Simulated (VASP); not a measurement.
# AgC (Fm-3m) in VASP: single point with LDA

Aim: the single point of AgC with LDA.

All numbers are computed with VASP 6.6.1; they aren't measurements. Logs are shortened: lines on timing, memory, paths and dates and some standing lists are left out, and cuts for length are marked.

## 1. Starting point

Symmetry: Fm-3m, No. 225, cubic system. Conventional cell: a = 5.033 Å, b = 5.033 Å, c = 5.033 Å, α = 90.00°, β = 90.00°, γ = 90.00°. Ag (site symmetry m-3m) has 6 C at 2.52 Å as nearest neighbours. C (site symmetry m-3m) is surrounded by 6 Ag at 2.52 Å.

The cell was built by a generator and needn't be a form met in nature.

## 2. Single point, LDA

The input, INCAR:

```
PREC = Accurate
ENCUT = 520
EDIFF = 1E-6
ISMEAR = 0
SIGMA = 0.1
LREAL = F
LASPH = T
NELM = 60
ALGO = Normal
ISIF = 2
LWAVE = F
LCHARG = F
NBANDS = 14
```

The input, KPOINTS:

```
Automatic mesh
0
Gamma
  6 6 6
```

The input, POSCAR:

```
AgC
1.0
   -2.5162600000      0.0000000000      2.5162600000
    0.0000000000      2.5162600000      2.5162600000
   -2.5162600000      2.5162600000      0.0000000000
Ag C
1 1
Direct
    0.0000000000      0.0000000000      0.0000000000
    0.5000000000      0.5000000000      0.5000000000
```

Potentials or basis: VASP PAW LDA potentials, release 64 (Ag, C).

Launch:

```bash
$ cat potpaw_LDA.64/Ag/POTCAR potpaw_LDA.64/C/POTCAR > POTCAR
$ mpirun -np 1 vasp_std > vasp.out
```

OUTCAR:

```text
PREC = Accurate
   ENCUT = 520
   EDIFF = 1E-6
   ISMEAR = 0
   LREAL = F
   LASPH = T
   NELM = 60
   ISIF = 2

 ion  position               nearest neighbor table
   1  0.000  0.000  0.000-   2 2.52   2 2.52   2 2.52   2 2.52   2 2.52   2 2.52
   2  0.500  0.500  0.500-   1 2.52   1 2.52   1 2.52   1 2.52   1 2.52   1 2.52

  LATTYP: Found a face centered cubic cell.
 ALAT       =     5.0325200000

  Lattice vectors:

 A1 = (  -2.5162600000,   0.0000000000,   2.5162600000)
 A2 = (   0.0000000000,   2.5162600000,   2.5162600000)
 A3 = (  -2.5162600000,   2.5162600000,   0.0000000000)

Analysis of symmetry for initial positions (statically):
=====================================================================
 Subroutine PRICEL returns:
 Original cell was already a primitive cell.

 Routine SETGRP: Setting up the symmetry group for a
 face centered cubic supercell.

 Subroutine GETGRP returns: Found 48 space group operations
 (whereof 48 operations were pure point group operations)
 out of a pool of 48 trial point group operations.

The static configuration has the point symmetry O_h .

Analysis of symmetry for dynamics (positions and initial velocities):
=====================================================================
 Subroutine PRICEL returns:
 Original cell was already a primitive cell.

 Routine SETGRP: Setting up the symmetry group for a
 face centered cubic supercell.

 Subroutine GETGRP returns: Found 48 space group operations
 (whereof 48 operations were pure point group operations)
 out of a pool of 48 trial point group operations.

The dynamic configuration has the point symmetry O_h .

 Subroutine INISYM returns: Found 48 space group operations
 (whereof 48 operations are pure point group operations),
 and found     1 'primitive' translations

----------------------------------------------------------------------------------------

                                     Primitive cell

  volume of cell :      31.8637

  direct lattice vectors                    reciprocal lattice vectors
    -2.516260000  0.000000000  2.516260000    -0.198707606 -0.198707606  0.198707606
     0.000000000  2.516260000  2.516260000     0.198707606  0.198707606  0.198707606
    -2.516260000  2.516260000  0.000000000    -0.198707606  0.198707606 -0.198707606

  length of vectors
     3.558529018  3.558529018  3.558529018     0.344171669  0.344171669  0.344171669

  position of ions in fractional coordinates (direct lattice)
     0.000000000  0.000000000  0.000000000
     0.500000000  0.500000000  0.500000000

  ion indices of the primitive-cell ions
   primitive index   ion index
                 1           1
                 2           2

----------------------------------------------------------------------------------------

 KPOINTS: Automatic mesh

Automatic generation of k-mesh.
 Grid dimensions read from file:
 generate k-points for:    6    6    6

 Generating k-lattice:

  Cartesian coordinates                     Fractional coordinates (reciprocal lattice)
    -0.033117934 -0.033117934  0.033117934     0.166666667  0.000000000  0.000000000
     0.033117934  0.033117934  0.033117934     0.000000000  0.166666667  0.000000000
    -0.033117934  0.033117934 -0.033117934     0.000000000  0.000000000  0.166666667

  Length of vectors
     0.057361945  0.057361945  0.057361945

  Shift w.r.t. Gamma in fractional coordinates (k-lattice)
     0.000000000  0.000000000  0.000000000

 Subroutine IBZKPT returns following result:
 ===========================================

 Found     16 irreducible k-points:

 Following reciprocal coordinates:
            Coordinates               Weight
  0.000000  0.000000  0.000000      1.000000
  0.166667  0.000000  0.000000      8.000000
  0.333333  0.000000  0.000000      8.000000
  0.500000  0.000000  0.000000      4.000000
  0.166667  0.166667  0.000000      6.000000
  0.333333  0.166667  0.000000     24.000000
[... 8 lines left out ...]
 -0.333333  0.333333  0.166667     24.000000
 -0.333333  0.500000  0.166667     12.000000
   k-points           NKPTS =     16   k-points in BZ     NKDIM =     16   number of bands    NBANDS=     14
   number of dos      NEDOS =    301   number of ions     NIONS =      2
   total plane-waves  NPLWV =  21952
   dimension x,y,z NGX =    28 NGY =   28 NGZ =   28
   dimension x,y,z NGXF=    56 NGYF=   56 NGZF=   56
   ions per type =               1   1
   NGX,Y,Z   is equivalent  to a cutoff of  13.08, 13.08, 13.08 a.u.
   NGXF,Y,Z  is equivalent  to a cutoff of  26.16, 26.16, 26.16 a.u.
 SYSTEM =  unknown system
   PREC   = accura    normal or accurate (medium, high low for compatibility)
   ISTART =      0    job   : 0-new  1-cont  2-samecut
   ICHARG =      2    charge: 1-file 2-atom 10-const
   ISPIN  =      1    spin polarized calculation?
   LNONCOLLINEAR =      F non collinear calculations
   LSORBIT =      F    spin-orbit coupling
   LASPH  =      T    aspherical Exc in radial PAW
   ENCUT  =  520.0 eV  38.22 Ry    6.18 a.u.   6.62  6.62  6.62*2*pi/ulx,y,z
   NELM   =     60;   NELMIN=  2; NELMDL= -5     # of ELM steps
   EDIFF  = 0.1E-05   stopping-criterion for ELM
   LREAL  =      F    real-space projection
   EDIFFG = 0.1E-04   stopping-criterion for IOM
   NSW    =      0    number of steps for IOM
   IBRION =     -1    ionic relax: 0-MD 1-quasi-New 2-CG
   NFREE  =      0    steps in history (QN), initial steepest desc. (CG)
   ISIF   =      2    stress and relaxation
   ISYM   =      2    0-nonsym 1-usesym 2-fastsym
   POTIM  = 0.5000    time-step for ionic-motion
   TEBEG  =    0.0;   TEEND  =   0.0 temperature during run
   PSTRESS=    0.0 pullay stress
   NELECT =      15.0000    total number of electrons
   NUPDOWN=      -1.0000    fix difference up-down
   EMIN   =  10.00;   EMAX   =-10.00  energy-range for DOS
   EFERMI =   0.00;   METHOD = LEGACY
   ISMEAR =     0;   SIGMA  =   0.10  broadening in eV -4-tet -1-fermi 0-gaus
   EFERMI_NEDOS =   21; number of points for ismear=-14 and -15
   IALGO  =     38    algorithm
   IMIX   =      4    mixing-type and parameters
     AMIX     =   0.40;   BMIX     =  1.00
     AMIX_MAG =   1.60;   BMIX_MAG =  1.00
  volume/ion in A,a.u.               =      15.93       107.51
  Fermi-wavevector in a.u.,A,eV,Ry     =   1.273522  2.406607 22.066717  1.621858
  Thomas-Fermi vector in A             =   2.406341
   LORBIT       =      0    0 simple, 1 ext, 2 COOP (PROOUT), +10 PAW based schemes
   GGA     = CA    functional components
   LHFCALC =     F    Hartree Fock is set to
   AEXX    =    0.0000 exact exchange contribution
   IVDW    =     0    specifies the selected vdW correction
   LEPSILON=     F    determine dielectric tensor
   LRPA    =     F    only Hartree local field effects (RPA)
 non-spin polarized calculation
 Gauss-broadening in eV      SIGMA  =   0.10
  energy-cutoff  :      520.00
  volume of cell :       31.86
 maximum number of plane-waves:       881
 NGX is ok and might be reduce to    28
   NGX = 13   NGY = 13   NGZ = 13

 number of electron      14.9999998 magnetization

 Free energy of the ion-electron system (eV)
  ---------------------------------------------------
  ext. energy  EPLUGINS =         0.00000000
  ---------------------------------------------------
  free energy    TOTEN  =        -8.61424784 eV

  energy without entropy =       -8.60972616  energy(sigma->0) =       -8.61198700

 E-fermi :   4.1358     XC(G=0): -11.1965

 val. band max:        4.0309591798   @ k =  -0.3333   0.3333   0.1667
 cond. band min:       4.1893031717   @ k =   0.3333   0.3333   0.0000
 fundamental gap:      0.1583439918
 Fermi energy:         4.1357598335

 k-point     1 :       0.0000    0.0000    0.0000
  band No.  band energies     occupation
      1      -6.4360      2.00000
      2       0.3559      2.00000
      3       0.3559      2.00000
      4       0.3559      2.00000
      5       0.4768      2.00000
      6       0.4768      2.00000
      7       4.9725      0.00000
      8       4.9725      0.00000
      9       4.9725      0.00000
     10       8.0860      0.00000
     11      17.5212      0.00000
     12      19.1882      0.00000
     13      19.1882      0.00000
     14      19.1882      0.00000

 k-point     2 :       0.1667    0.0000    0.0000
  band No.  band energies     occupation
      1      -6.0866      2.00000
      2       0.1788      2.00000
      3       0.1788      2.00000
      4       0.1924      2.00000
      5       0.5014      2.00000
      6       0.5014      2.00000
      7       3.8326      1.99998
      8       5.4026      0.00000
      9       5.4026      0.00000
     10       9.2647      0.00000
     11      15.3347      0.00000
     12      17.6252      0.00000
     13      17.6252      0.00000
     14      18.9270      0.00000

 k-point     3 :       0.3333    0.0000    0.0000
  band No.  band energies     occupation
      1      -5.1962      2.00000
      2      -0.4828      2.00000
      3      -0.2724      2.00000
      4      -0.2724      2.00000
      5       0.7585      2.00000
      6       0.7585      2.00000
      7       2.6235      2.00000
      8       6.2084      0.00000
      9       6.2084      0.00000
     10      10.3136      0.00000
     11      13.3887      0.00000
     12      15.3970      0.00000
     13      15.3970      0.00000
     14      19.4988      0.00000
[... 188 lines left out ...]
 k-point    15 :      -0.3333    0.3333    0.1667
  band No.  band energies     occupation
      1      -4.6884      2.00000
      2      -0.4127      2.00000
      3      -0.0568      2.00000
      4      -0.0003      2.00000
      5       0.9534      2.00000
      6       1.2463      2.00000
      7       2.4857      2.00000
      8       4.0310      1.86169
      9       4.9925      0.00000
     10      11.1635      0.00000
     11      12.6651      0.00000
     12      14.1692      0.00000
     13      15.6243      0.00000
     14      20.9791      0.00000

 k-point    16 :      -0.3333    0.5000    0.1667
  band No.  band energies     occupation
      1      -4.8048      2.00000
      2      -0.0705      2.00000
      3       0.0710      2.00000
      4       0.2971      2.00000
      5       1.0637      2.00000
      6       1.9259      2.00000
      7       2.3845      2.00000
      8       3.3562      2.00000
      9       3.8750      1.99977
     10       9.9954      0.00000
     11      14.0050      0.00000
     12      14.1806      0.00000
     13      15.8794      0.00000
     14      19.5474      0.00000

------------------------ aborting loop because EDIFF is reached ----------------------------------------

  FORCE on cell =-STRESS in cart. coord.  units (eV):
  Direction    XX          YY          ZZ          XY          YZ          ZX
  --------------------------------------------------------------------------------------
  -------------------------------------------------------------------------------------
  Total       -4.9140690     -4.9140690     -4.9140690      0.0000000     -0.0000000     -0.0000000
  in kB     -247.0900723   -247.0900723   -247.0900723      0.0000000     -0.0000000     -0.0000000
  external PRESSURE =    -247.0900723 kB  Pullay stress =       0.0000000 kB

 VOLUME and BASIS-vectors are now :
 -----------------------------------------------------------------------------
  energy-cutoff  :      520.00
  volume of cell :       31.86
      direct lattice vectors                 reciprocal lattice vectors
    -2.516260000  0.000000000  2.516260000    -0.198707606 -0.198707606  0.198707606
     0.000000000  2.516260000  2.516260000     0.198707606  0.198707606  0.198707606
    -2.516260000  2.516260000  0.000000000    -0.198707606  0.198707606 -0.198707606

 POSITION                                       TOTAL-FORCE (eV/Angst)
 -----------------------------------------------------------------------------------
      0.00000      0.00000      0.00000        -0.000000      0.000000      0.000000
     -2.51626      2.51626      2.51626         0.000000      0.000000      0.000000
 -----------------------------------------------------------------------------------
    total drift:                               -0.000000     -0.000000      0.000000

  FREE ENERGIE OF THE ION-ELECTRON SYSTEM (eV)
  ---------------------------------------------------
  free  energy   TOTEN  =        -8.6142478369 eV

  energy  without entropy=       -8.6097261554  energy(sigma->0) =       -8.61198700
```

Wall time 3.8 s (1 thread of Intel Xeon 6975P-C (Granite Rapids), shared host); peak memory 0.13 GiB.

What came out:

- Free energy: -8.6142 eV
- Pressure: -24.7 GPa
- Band gap on the k mesh: none (metal or under the smearing width)

Caveat: the k mesh is coarse (spacing up to 0.36 Å⁻¹), so the values aren't converged; so large a pressure means that the cell lies far from this level's equilibrium, or that cutoff or potentials fall short.
